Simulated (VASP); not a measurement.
Data:

```yaml
crystal:
  lattice:
    - [3.70131, 0.00000, 0.00000]
    - [0.00000, 3.70131, 0.00000]
    - [0.00000, 0.00000, 3.70131]
  atoms:
    - { symbol: Cu, position: [0.00000, 0.50000, 0.50000] }
    - { symbol: Cu, position: [0.50000, 0.00000, 0.50000] }
    - { symbol: Cu, position: [0.50000, 0.50000, 0.00000] }
    - { symbol: Au, position: [0.00000, 0.00000, 0.00000] }
```

Method: MS2 meta-GGA, VASP's PBE PAW potentials (set 64) (plane waves; VASP). Numerical set-up: 520 eV cut-off, 9×9×9 Γ-centred mesh, tetrahedra with Blöchl corrections, potentials Cu Au.

Unless said otherwise, spin-orbit coupling is left out, though it shifts the bands of the heavy elements here.

Task: Predict the energy per atom (σ→0), band gap (over mesh and band path) with the smallest direct gap where there is one.

Result: 
```yaml
band gap (over mesh and band path): none (metal, semimetal or under 0.01 eV)
energy per atom (σ→0): -0.388 eV/atom
```

The compound is Cu3Au in the L1_2 structure. It was relaxed first.
